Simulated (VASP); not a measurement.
# BaY3 (Pm-3m) in VASP: single point with PBEsol

Aim: the single point of BaY3 with PBEsol.

Everything below comes from runs of VASP 6.6.1. Logs are shortened: lines on timing, memory, paths and dates and some standing lists are left out, and cuts for length are marked.

**1. The structure**

The structure is cubic, space group Pm-3m (No. 221). The conventional cell has a = 5.378 Å, b = 5.378 Å, c = 5.378 Å, α = 90.00°, β = 90.00°, γ = 90.00°. Ba (site symmetry m-3m) is surrounded by 12 Y at 3.80 Å. Y (site symmetry 4/mmm) is surrounded by 4 Ba at 3.80 Å and 8 Y at 3.80 Å.

The cell was built by a generator and needn't be a form met in nature.

**2. Single point, PBEsol**

Input file INCAR:

```
  PREC = Accurate
  ENCUT = 520
  EDIFF = 1E-6
  ISMEAR = 0
  SIGMA = 0.1
  LREAL = False
  LASPH = True
  NELM = 100
  ALGO = Normal
  ISIF = 2
  LWAVE = False
  LCHARG = True
  GGA = PS
  LELF = True
  LVHAR = True
  NBANDS = 30
```

Input file KPOINTS:

```
regular mesh
0
Gamma
  4 4 4
```

Input file POSCAR:

```
BaY3
1.0
    5.3776857000      0.0000000000      0.0000000000
    0.0000000000      5.3776857000      0.0000000000
    0.0000000000      0.0000000000      5.3776857000
Ba Y
1 3
Direct
    0.0000000000      0.0000000000      0.0000000000
    0.0000000000      0.5000000000      0.5000000000
    0.5000000000      0.0000000000      0.5000000000
    0.5000000000      0.5000000000      0.0000000000
```

Potentials or basis: VASP PAW PBE potentials, release 64 (Ba_sv, Y_sv).

The run is started by

```sh
cat potpaw_PBE.64/Ba_sv/POTCAR potpaw_PBE.64/Y_sv/POTCAR > POTCAR
mpirun -np 1 vasp_std > vasp.out
```

OUTCAR:

```text
PREC = Accurate
   ENCUT = 520
   EDIFF = 1E-6
   ISMEAR = 0
   LREAL = False
   LASPH = True
   NELM = 100
   ISIF = 2
   GGA = PS

 ion  position               nearest neighbor table
   1  0.000  0.000  0.000-   2 3.80   3 3.80   4 3.80   2 3.80   3 3.80   2 3.80   4 3.80   2 3.80
                             3 3.80   4 3.80   3 3.80   4 3.80
   2  0.000  0.500  0.500-   1 3.80   3 3.80   4 3.80   1 3.80   4 3.80   1 3.80   3 3.80   1 3.80
                             3 3.80   4 3.80   4 3.80   3 3.80
   3  0.500  0.000  0.500-   1 3.80   2 3.80   4 3.80   1 3.80   4 3.80   2 3.80   4 3.80   4 3.80
                             1 3.80   2 3.80   1 3.80   2 3.80
   4  0.500  0.500  0.000-   1 3.80   2 3.80   3 3.80   2 3.80   3 3.80   1 3.80   3 3.80   3 3.80
                             1 3.80   2 3.80   2 3.80   1 3.80

  LATTYP: Found a simple cubic cell.
 ALAT       =     5.3776857000

  Lattice vectors:

 A1 = (   5.3776857000,   0.0000000000,   0.0000000000)
 A2 = (   0.0000000000,   5.3776857000,   0.0000000000)
 A3 = (   0.0000000000,   0.0000000000,   5.3776857000)

Analysis of symmetry for initial positions (statically):
=====================================================================
 Subroutine PRICEL returns:
 Original cell was already a primitive cell.

 Routine SETGRP: Setting up the symmetry group for a
 simple cubic supercell.

 Subroutine GETGRP returns: Found 48 space group operations
[... 9 lines left out ...]

 Routine SETGRP: Setting up the symmetry group for a
 simple cubic supercell.

 Subroutine GETGRP returns: Found 48 space group operations
[... 11 lines left out ...]
                                     Primitive cell

  volume of cell :     155.5200

  direct lattice vectors                    reciprocal lattice vectors
     5.377685700  0.000000000  0.000000000     0.185953597  0.000000000  0.000000000
     0.000000000  5.377685700  0.000000000     0.000000000  0.185953597  0.000000000
     0.000000000  0.000000000  5.377685700     0.000000000  0.000000000  0.185953597

  length of vectors
     5.377685700  5.377685700  5.377685700     0.185953597  0.185953597  0.185953597

  position of ions in fractional coordinates (direct lattice)
     0.000000000  0.000000000  0.000000000
     0.000000000  0.500000000  0.500000000
     0.500000000  0.000000000  0.500000000
     0.500000000  0.500000000  0.000000000

  ion indices of the primitive-cell ions
   primitive index   ion index
                 1           1
                 2           2
                 3           3
                 4           4

----------------------------------------------------------------------------------------

 KPOINTS: regular mesh

Automatic generation of k-mesh.
 Grid dimensions read from file:
 generate k-points for:    4    4    4

 Generating k-lattice:

  Cartesian coordinates                     Fractional coordinates (reciprocal lattice)
     0.046488399  0.000000000  0.000000000     0.250000000  0.000000000  0.000000000
     0.000000000  0.046488399  0.000000000     0.000000000  0.250000000  0.000000000
     0.000000000  0.000000000  0.046488399     0.000000000  0.000000000  0.250000000

  Length of vectors
     0.046488399  0.046488399  0.046488399

  Shift w.r.t. Gamma in fractional coordinates (k-lattice)
     0.000000000  0.000000000  0.000000000

 Subroutine IBZKPT returns following result:
 ===========================================

 Found     10 irreducible k-points:

 Following reciprocal coordinates:
            Coordinates               Weight
  0.000000  0.000000  0.000000      1.000000
  0.250000  0.000000  0.000000      6.000000
  0.500000  0.000000  0.000000      3.000000
  0.250000  0.250000  0.000000     12.000000
  0.500000  0.250000  0.000000     12.000000
  0.500000  0.500000  0.000000      3.000000
  0.250000  0.250000  0.250000      8.000000
  0.500000  0.250000  0.250000     12.000000
  0.500000  0.500000  0.250000      6.000000
  0.500000  0.500000  0.500000      1.000000
   k-points           NKPTS =     10   k-points in BZ     NKDIM =     10   number of bands    NBANDS=     30
   number of dos      NEDOS =    301   number of ions     NIONS =      4
   total plane-waves  NPLWV =  64000
   dimension x,y,z NGX =    40 NGY =   40 NGZ =   40
   dimension x,y,z NGXF=    80 NGYF=   80 NGZF=   80
   ions per type =               1   3
   NGX,Y,Z   is equivalent  to a cutoff of  12.37, 12.37, 12.37 a.u.
   NGXF,Y,Z  is equivalent  to a cutoff of  24.73, 24.73, 24.73 a.u.
 SYSTEM =  unknown system
   PREC   = accura    normal or accurate (medium, high low for compatibility)
   ISTART =      0    job   : 0-new  1-cont  2-samecut
   ICHARG =      2    charge: 1-file 2-atom 10-const
   ISPIN  =      1    spin polarized calculation?
   LNONCOLLINEAR =      F non collinear calculations
   LSORBIT =      F    spin-orbit coupling
   LASPH  =      T    aspherical Exc in radial PAW
   ENCUT  =  520.0 eV  38.22 Ry    6.18 a.u.  10.00 10.00 10.00*2*pi/ulx,y,z
   NELM   =    100;   NELMIN=  2; NELMDL= -5     # of ELM steps
   EDIFF  = 0.1E-05   stopping-criterion for ELM
   LREAL  =      F    real-space projection
   EDIFFG = 0.1E-04   stopping-criterion for IOM
   NSW    =      0    number of steps for IOM
   IBRION =     -1    ionic relax: 0-MD 1-quasi-New 2-CG
   NFREE  =      0    steps in history (QN), initial steepest desc. (CG)
   ISIF   =      2    stress and relaxation
   ISYM   =      2    0-nonsym 1-usesym 2-fastsym
   POTIM  = 0.5000    time-step for ionic-motion
   TEBEG  =    0.0;   TEEND  =   0.0 temperature during run
   PSTRESS=    0.0 pullay stress
   NELECT =      43.0000    total number of electrons
   NUPDOWN=      -1.0000    fix difference up-down
   EMIN   =  10.00;   EMAX   =-10.00  energy-range for DOS
   EFERMI =   0.00;   METHOD = LEGACY
   ISMEAR =     0;   SIGMA  =   0.10  broadening in eV -4-tet -1-fermi 0-gaus
   EFERMI_NEDOS =   21; number of points for ismear=-14 and -15
   IALGO  =     38    algorithm
   IMIX   =      4    mixing-type and parameters
     AMIX     =   0.40;   BMIX     =  1.00
     AMIX_MAG =   1.60;   BMIX_MAG =  1.00
  volume/ion in A,a.u.               =      38.88       262.38
  Fermi-wavevector in a.u.,A,eV,Ry     =   1.066520  2.015430 15.476142  1.137464
  Thomas-Fermi vector in A             =   2.202107
   LORBIT       =      0    0 simple, 1 ext, 2 COOP (PROOUT), +10 PAW based schemes
   GGA     = PS    functional components
   LHFCALC =     F    Hartree Fock is set to
   AEXX    =    0.0000 exact exchange contribution
   IVDW    =     0    specifies the selected vdW correction
   LEPSILON=     F    determine dielectric tensor
   LRPA    =     F    only Hartree local field effects (RPA)
 non-spin polarized calculation
 Gauss-broadening in eV      SIGMA  =   0.10
  energy-cutoff  :      520.00
  volume of cell :      155.52
 maximum number of plane-waves:      4224
 NGX is ok and might be reduce to    40
   NGX = 19   NGY = 19   NGZ = 19

 number of electron      42.9999998 magnetization

 Free energy of the ion-electron system (eV)
  ---------------------------------------------------
  ext. energy  EPLUGINS =         0.00000000
  ---------------------------------------------------
  free energy    TOTEN  =       -21.51379003 eV

  energy without entropy =      -21.47046969  energy(sigma->0) =      -21.49212986

 E-fermi :   2.4769     XC(G=0):  -8.9809

 val. band max:        2.4600670217   @ k =   0.5000   0.2500   0.2500
 cond. band min:       2.4897345884   @ k =   0.5000   0.2500   0.0000
 fundamental gap:      0.0296675667
 Fermi energy:         2.4769031495

 k-point     1 :       0.0000    0.0000    0.0000
  band No.  band energies     occupation
      1     -40.6346      2.00000
      2     -40.6051      2.00000
      3     -40.6051      2.00000
      4     -25.0827      2.00000
      5     -20.7014      2.00000
      6     -20.7014      2.00000
[... 22 lines left out ...]
     29       4.5378      0.00000
     30       5.7909      0.00000

 k-point     2 :       0.2500    0.0000    0.0000
  band No.  band energies     occupation
      1     -40.6308      2.00000
      2     -40.6089      2.00000
      3     -40.6051      2.00000
      4     -25.0833      2.00000
      5     -20.6846      2.00000
      6     -20.6846      2.00000
[... 22 lines left out ...]
     29       4.4059      0.00000
     30       5.2113      0.00000

 k-point     3 :       0.5000    0.0000    0.0000
  band No.  band energies     occupation
      1     -40.6247      2.00000
      2     -40.6149      2.00000
      3     -40.6051      2.00000
      4     -25.0838      2.00000
      5     -20.6604      2.00000
      6     -20.6604      2.00000
[... 22 lines left out ...]
     29       4.3915      0.00000
     30       4.9643      0.00000

 k-point     4 :       0.2500    0.2500    0.0000
  band No.  band energies     occupation
      1     -40.6275      2.00000
      2     -40.6100      2.00000
      3     -40.6072      2.00000
      4     -25.0832      2.00000
      5     -20.6900      2.00000
      6     -20.6675      2.00000
[... 22 lines left out ...]
     29       4.5424      0.00000
     30       5.1566      0.00000

 k-point     5 :       0.5000    0.2500    0.0000
  band No.  band energies     occupation
      1     -40.6218      2.00000
      2     -40.6149      2.00000
      3     -40.6079      2.00000
      4     -25.0832      2.00000
      5     -20.6782      2.00000
      6     -20.6538      2.00000
[... 22 lines left out ...]
     29       4.7305      0.00000
     30       5.0324      0.00000

 k-point     6 :       0.5000    0.5000    0.0000
  band No.  band energies     occupation
      1     -40.6149      2.00000
      2     -40.6149      2.00000
      3     -40.6149      2.00000
      4     -25.0827      2.00000
      5     -20.7029      2.00000
      6     -20.6351      2.00000
[... 22 lines left out ...]
     29       4.5063      0.00000
     30       4.6718      0.00000

 k-point     7 :       0.2500    0.2500    0.2500
  band No.  band energies     occupation
      1     -40.6247      2.00000
      2     -40.6100      2.00000
      3     -40.6100      2.00000
      4     -25.0827      2.00000
      5     -20.7037      2.00000
      6     -20.6658      2.00000
[... 22 lines left out ...]
     29       4.3777      0.00000
     30       4.7643      0.00000

 k-point     8 :       0.5000    0.2500    0.2500
  band No.  band energies     occupation
      1     -40.6198      2.00000
      2     -40.6149      2.00000
      3     -40.6100      2.00000
      4     -25.0821      2.00000
      5     -20.6906      2.00000
      6     -20.6823      2.00000
[... 22 lines left out ...]
     29       4.3685      0.00000
     30       4.5189      0.00000

 k-point     9 :       0.5000    0.5000    0.2500
  band No.  band energies     occupation
      1     -40.6148      2.00000
      2     -40.6148      2.00000
      3     -40.6148      2.00000
      4     -25.0809      2.00000
      5     -20.7068      2.00000
      6     -20.6889      2.00000
[... 22 lines left out ...]
     29       4.0418      0.00000
     30       4.2848      0.00000

 k-point    10 :       0.5000    0.5000    0.5000
  band No.  band energies     occupation
      1     -40.6148      2.00000
      2     -40.6148      2.00000
      3     -40.6148      2.00000
      4     -25.0792      2.00000
      5     -20.7224      2.00000
      6     -20.7107      2.00000
[... 22 lines left out ...]
     29       4.0630      0.00000
     30       4.0632      0.00000

------------------------ aborting loop because EDIFF is reached ----------------------------------------

  FORCE on cell =-STRESS in cart. coord.  units (eV):
  Direction    XX          YY          ZZ          XY          YZ          ZX
  --------------------------------------------------------------------------------------
  -------------------------------------------------------------------------------------
  Total       -2.7093254     -2.7093254     -2.7093254      0.0000000     -0.0000000      0.0000000
  in kB      -27.9116491    -27.9116491    -27.9116491      0.0000000     -0.0000000      0.0000000
  external PRESSURE =     -27.9116491 kB  Pullay stress =       0.0000000 kB

 VOLUME and BASIS-vectors are now :
 -----------------------------------------------------------------------------
  energy-cutoff  :      520.00
  volume of cell :      155.52
      direct lattice vectors                 reciprocal lattice vectors
     5.377685700  0.000000000  0.000000000     0.185953597  0.000000000  0.000000000
     0.000000000  5.377685700  0.000000000     0.000000000  0.185953597  0.000000000
     0.000000000  0.000000000  5.377685700     0.000000000  0.000000000  0.185953597

 POSITION                                       TOTAL-FORCE (eV/Angst)
 -----------------------------------------------------------------------------------
      0.00000      0.00000      0.00000         0.000000      0.000000      0.000000
      0.00000      2.68884      2.68884         0.000000      0.000000      0.000000
      2.68884      0.00000      2.68884         0.000000      0.000000      0.000000
      2.68884      2.68884      0.00000         0.000000      0.000000      0.000000
 -----------------------------------------------------------------------------------
    total drift:                               -0.000000     -0.000000     -0.000000

  FREE ENERGIE OF THE ION-ELECTRON SYSTEM (eV)
  ---------------------------------------------------
  free  energy   TOTEN  =       -21.5137900276 eV

  energy  without entropy=      -21.4704696906  energy(sigma->0) =      -21.49212986
```

It took 33 s on 1 thread of Intel Xeon Platinum 8488C (Sapphire Rapids), shared host; peak memory 0.26 GiB.

What came out:

```
Free energy            : -21.5138 eV
Pressure               : -2.8 GPa
Band gap on the k mesh : none (metal or under the smearing width)
```

Levels at points of the mesh, in eV from the Fermi level:
```csv
k point,band 17,band 18,band 19,band 20,band 21,band 22,band 23,band 24
"(0.00, 0.00, 0.00)",-4.13,-1.57,-1.57,-1.13,-0.65,-0.65,-0.65,1.67
"(0.50, 0.00, 0.00)",-2.58,-2.36,-0.64,-0.33,0.13,0.21,0.21,0.41
"(0.50, 0.50, 0.00)",-1.78,-1.21,-1.21,-0.77,0.15,0.35,0.35,0.60
"(0.50, 0.50, 0.50)",-1.92,-1.92,-1.92,-0.89,0.17,1.18,1.18,1.18
```

Caveat: the PAW data sets were made with another functional, which shifts forces and pressure a little.
